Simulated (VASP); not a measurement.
Input:

```yaml
crystal:
  lattice:
    - [0.00000, 2.96792, 2.96792]
    - [2.96792, 0.00000, 2.96792]
    - [2.96792, 2.96792, 0.00000]
  atoms:
    - { symbol: Ga, position: [0.75000, 0.75000, 0.75000] }
    - { symbol: Ga, position: [0.25000, 0.25000, 0.25000] }
    - { symbol: Pt, position: [0.00000, 0.00000, 0.00000] }
```

These are PBE GGA, VASP's PBE PAW potentials (set 64) (plane waves; VASP) values and carry that method's errors. Numerical set-up: 400 eV cut-off, 7×7×7 Γ-centred mesh, first-order Methfessel-Paxton smearing of 0.10 eV, potentials Ga_d Pt.

Give the stress tensor in GPa (positive for a compressed cell).

```
4.35  0.00  0.00
0.00  4.35  0.00
0.00  0.00  4.35
```
The pressure is its mean diagonal, 4.35 GPa.

The structure comes from a computed database's Ga2Pt entry (Fm-3m); how it stands against other phases isn't given here. The cell was not relaxed at this level.
